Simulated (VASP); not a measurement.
OSZICAR of a VASP run on Zn₃₆HO₃₅:

File OSZICAR:
```
...
DAV:   1    -0.313822196606E+03    0.33328E-03   -0.10563E+00   800   0.186E+00    0.128E-01
RMM:   2    -0.313823172711E+03   -0.97610E-03   -0.10613E-02   772   0.226E-01    0.923E-02
RMM:   3    -0.313823238128E+03   -0.65418E-04   -0.13830E-03   772   0.821E-02    0.474E-02
RMM:   4    -0.313823235906E+03    0.22227E-05   -0.18403E-04   746   0.326E-02    0.357E-02
RMM:   5    -0.313823231663E+03    0.42428E-05   -0.47949E-05   610   0.155E-02
  17 F= -.31382323E+03 E0= -.31382323E+03  d E =-.701816E-03
       N       E                     dE             d eps       ncg     rms          rms(c)
DAV:   1    -0.313821920460E+03    0.13154E-02   -0.15390E+00   800   0.224E+00    0.155E-01
RMM:   2    -0.313823354859E+03   -0.14344E-02   -0.15528E-02   772   0.273E-01    0.113E-01
RMM:   3    -0.313823455623E+03   -0.10076E-03   -0.20377E-03   772   0.996E-02    0.570E-02
RMM:   4    -0.313823454255E+03    0.13680E-05   -0.26964E-04   759   0.394E-02    0.442E-02
RMM:   5    -0.313823448075E+03    0.61798E-05   -0.69619E-05   656   0.186E-02
  18 F= -.31382345E+03 E0= -.31382345E+03  d E =-.918228E-03
       N       E                     dE             d eps       ncg     rms          rms(c)
DAV:   1    -0.313823635906E+03   -0.18165E-03   -0.40726E-01   848   0.111E+00    0.738E-02
RMM:   2    -0.313823962482E+03   -0.32658E-03   -0.35630E-03   772   0.131E-01    0.509E-02
RMM:   3    -0.313823985267E+03   -0.22785E-04   -0.47344E-04   761   0.476E-02    0.261E-02
RMM:   4    -0.313823985441E+03   -0.17360E-06   -0.67560E-05   663   0.189E-02
  19 F= -.31382399E+03 E0= -.31382399E+03  d E =-.537366E-03
       N       E                     dE             d eps       ncg     rms          rms(c)
DAV:   1    -0.313822092933E+03    0.18923E-02   -0.36704E+00   784   0.334E+00    0.218E-01
RMM:   2    -0.313824992506E+03   -0.28996E-02   -0.31857E-02   772   0.391E-01    0.152E-01
RMM:   3    -0.313825182672E+03   -0.19017E-03   -0.41913E-03   772   0.142E-01    0.802E-02
RMM:   4    -0.313825175206E+03    0.74664E-05   -0.58304E-04   769   0.557E-02    0.580E-02
RMM:   5    -0.313825163818E+03    0.11388E-04   -0.15489E-04   721   0.266E-02    0.107E-02
RMM:   6    -0.313825167136E+03   -0.33179E-05   -0.33956E-05   527   0.102E-02
  20 F= -.31382517E+03 E0= -.31382517E+03  d E =-.171906E-02
       N       E                     dE             d eps       ncg     rms          rms(c)
DAV:   1    -0.313811932607E+03    0.13231E-01   -0.14740E+01   780   0.669E+00    0.433E-01
RMM:   2    -0.313823875603E+03   -0.11943E-01   -0.13078E-01   772   0.797E-01    0.307E-01
RMM:   3    -0.313824676776E+03   -0.80117E-03   -0.17370E-02   772   0.292E-01    0.163E-01
RMM:   4    -0.313824646244E+03    0.30532E-04   -0.23406E-03   773   0.112E-01    0.120E-01
RMM:   5    -0.313824593935E+03    0.52309E-04   -0.66192E-04   770   0.548E-02    0.214E-02
RMM:   6    -0.313824607352E+03   -0.13417E-04   -0.14216E-04   727   0.211E-02    0.163E-02
RMM:   7    -0.313824605075E+03    0.22770E-05   -0.20605E-05   492   0.955E-03
  21 F= -.31382461E+03 E0= -.31382461E+03  d E =-.115700E-02
       N       E                     dE             d eps       ncg     rms          rms(c)
DAV:   1    -0.313820714273E+03    0.38931E-02   -0.55859E+00   780   0.413E+00    0.265E-01
RMM:   2    -0.313825101233E+03   -0.43870E-02   -0.47756E-02   772   0.471E-01    0.168E-01
RMM:   3    -0.313825392294E+03   -0.29106E-03   -0.60092E-03   772   0.167E-01    0.887E-02
RMM:   4    -0.313825390196E+03    0.20980E-05   -0.80027E-04   774   0.670E-02    0.638E-02
RMM:   5    -0.313825375414E+03    0.14782E-04   -0.19763E-04   741   0.313E-02    0.146E-02
RMM:   6    -0.313825380105E+03   -0.46903E-05   -0.49181E-05   583   0.122E-02
  22 F= -.31382538E+03 E0= -.31382538E+03  d E =-.193203E-02
       N       E                     dE             d eps       ncg     rms          rms(c)
DAV:   1    -0.313825730492E+03   -0.35508E-03   -0.38094E-01   808   0.104E+00    0.638E-02
RMM:   2    -0.313825976950E+03   -0.24646E-03   -0.27263E-03   772   0.115E-01    0.436E-02
RMM:   3    -0.313825993795E+03   -0.16845E-04   -0.35159E-04   751   0.406E-02    0.228E-02
RMM:   4    -0.313825993297E+03    0.49773E-06   -0.49369E-05   597   0.160E-02
  23 F= -.31382599E+03 E0= -.31382599E+03  d E =-.613193E-03
       N       E                     dE             d eps       ncg     rms          rms(c)
DAV:   1    -0.313824822486E+03    0.11713E-02   -0.34347E+00   774   0.313E+00    0.195E-01
RMM:   2    -0.313827112664E+03   -0.22902E-02   -0.25135E-02   772   0.351E-01    0.138E-01
RMM:   3    -0.313827272977E+03   -0.16031E-03   -0.33095E-03   772   0.126E-01    0.722E-02
RMM:   4    -0.313827270564E+03    0.24128E-05   -0.46258E-04   760   0.489E-02    0.508E-02
RMM:   5    -0.313827264508E+03    0.60557E-05   -0.12206E-04   697   0.235E-02    0.784E-03
RMM:   6    -0.313827267159E+03   -0.26512E-05   -0.25678E-05   502   0.890E-03
  24 F= -.31382727E+03 E0= -.31382727E+03  d E =-.188705E-02
       N       E                     dE             d eps       ncg     rms          rms(c)
DAV:   1    -0.313817958011E+03    0.93065E-02   -0.13812E+01   772   0.628E+00    0.389E-01
RMM:   2    -0.313827466144E+03   -0.95081E-02   -0.10390E-01   772   0.716E-01    0.277E-01
RMM:   3    -0.313828132856E+03   -0.66671E-03   -0.13755E-02   772   0.259E-01    0.146E-01
RMM:   4    -0.313828125808E+03    0.70482E-05   -0.18750E-03   777   0.984E-02    0.104E-01
RMM:   5    -0.313828094830E+03    0.30978E-04   -0.50815E-04   765   0.483E-02    0.160E-02
RMM:   6    -0.313828104807E+03   -0.99762E-05   -0.10135E-04   680   0.182E-02    0.130E-02
RMM:   7    -0.313828103527E+03    0.12802E-05   -0.16423E-05   474   0.859E-03
  25 F= -.31382810E+03 E0= -.31382810E+03  d E =-.272342E-02
       N       E                     dE             d eps       ncg     rms          rms(c)
DAV:   1    -0.313827282456E+03    0.82235E-03   -0.27174E+00   824   0.278E+00    0.175E-01
RMM:   2    -0.313829297107E+03   -0.20147E-02   -0.21737E-02   772   0.318E-01    0.122E-01
RMM:   3    -0.313829447380E+03   -0.15027E-03   -0.28447E-03   772   0.115E-01    0.633E-02
RMM:   4    -0.313829447879E+03   -0.49872E-06   -0.38106E-04   760   0.447E-02    0.483E-02
RMM:   5    -0.313829440857E+03    0.70225E-05   -0.10234E-04   689   0.214E-02    0.900E-03
RMM:   6    -0.313829443086E+03   -0.22289E-05   -0.21489E-05   487   0.819E-03
  26 F= -.31382944E+03 E0= -.31382944E+03  d E =-.133956E-02
       N       E                     dE             d eps       ncg     rms          rms(c)
DAV:   1    -0.313829336502E+03    0.10435E-03   -0.48846E-01   832   0.118E+00    0.755E-02
RMM:   2    -0.313829702175E+03   -0.36567E-03   -0.39080E-03   772   0.134E-01    0.508E-02
RMM:   3    -0.313829730794E+03   -0.28619E-04   -0.50683E-04   759   0.482E-02    0.260E-02
RMM:   4    -0.313829731791E+03   -0.99771E-06   -0.68860E-05   649   0.191E-02
  27 F= -.31382973E+03 E0= -.31382973E+03  d E =-.162826E-02
       N       E                     dE             d eps       ncg     rms          rms(c)
DAV:   1    -0.313828608403E+03    0.11224E-02   -0.19537E+00   790   0.235E+00    0.150E-01
RMM:   2    -0.313830023146E+03   -0.14147E-02   -0.15182E-02   772   0.265E-01    0.102E-01
RMM:   3    -0.313830130352E+03   -0.10721E-03   -0.19780E-03   772   0.956E-02    0.521E-02
RMM:   4    -0.313830133047E+03   -0.26957E-05   -0.27284E-04   756   0.378E-02    0.391E-02
RMM:   5    -0.313830129077E+03    0.39701E-05   -0.67181E-05   640   0.175E-02
  28 F= -.31383013E+03 E0= -.31383013E+03  d E =-.202555E-02
       N       E                     dE             d eps       ncg     rms          rms(c)
DAV:   1    -0.313830550253E+03   -0.41721E-03   -0.76366E-01   796   0.158E+00    0.113E-01
RMM:   2    -0.313831403472E+03   -0.85322E-03   -0.92260E-03   772   0.201E-01    0.701E-02
RMM:   3    -0.313831460755E+03   -0.57283E-04   -0.11728E-03   773   0.743E-02    0.378E-02
RMM:   4    -0.313831459630E+03    0.11250E-05   -0.14795E-04   739   0.290E-02    0.290E-02
RMM:   5    -0.313831454885E+03    0.47447E-05   -0.37249E-05   563   0.136E-02
  29 F= -.31383145E+03 E0= -.31383145E+03  d E =-.132581E-02
       N       E                     dE             d eps       ncg     rms          rms(c)
DAV:   1    -0.313830280607E+03    0.11790E-02   -0.16192E+00   796   0.229E+00    0.167E-01
RMM:   2    -0.313832075120E+03   -0.17945E-02   -0.19459E-02   772   0.292E-01    0.104E-01
RMM:   3    -0.313832194777E+03   -0.11966E-03   -0.24725E-03   773   0.108E-01    0.554E-02
RMM:   4    -0.313832192072E+03    0.27040E-05   -0.31119E-04   760   0.422E-02    0.426E-02
RMM:   5    -0.313832181857E+03    0.10215E-04   -0.78937E-05   674   0.198E-02    0.138E-02
RMM:   6    -0.313832184027E+03   -0.21696E-05   -0.22860E-05   496   0.836E-03
  30 F= -.31383218E+03 E0= -.31383218E+03  d E =-.205495E-02
       N       E                     dE             d eps       ncg     rms          rms(c)
DAV:   1    -0.313832104351E+03    0.77506E-04   -0.10156E+00   804   0.186E+00    0.124E-01
RMM:   2    -0.313833158916E+03   -0.10546E-02   -0.11416E-02   772   0.228E-01    0.749E-02
RMM:   3    -0.313833229768E+03   -0.70852E-04   -0.14680E-03   772   0.836E-02    0.423E-02
RMM:   4    -0.313833227924E+03    0.18437E-05   -0.18068E-04   748   0.326E-02    0.312E-02
RMM:   5    -0.313833221986E+03    0.59383E-05   -0.45268E-05   605   0.152E-02
  31 F= -.31383322E+03 E0= -.31383322E+03  d E =-.103796E-02
```

**Question.** Which electronic solver shows in the log?

**Answer.** It is blocked Davidson (ALGO = Normal, or the opening steps of other solvers) and then RMM-DIIS (ALGO = Fast or VeryFast). The INCAR had ALGO = Fast.

**Question.** Can the final energy be trusted as converged?

**Answer.** The calculation finished and met its thresholds. It stopped with EDIFF = 1E-5, NELM = 100, NSW = 60 and EDIFFG = -0.03 after 31 ionic steps (PBE GGA, plane waves, VASP's PBE PAW potentials (set 64)).  The cell is charged, with a uniform compensating background. The supercell is sampled at Γ alone, which is coarse: total energies, pressure and levels can be off, energies of defects by several tenths of an eV.

The cell is a supercell with a defect, built from ZnO (wurtzite): H_O, charge -1. The run is not spin-polarised, so no state with unpaired spins was tried.
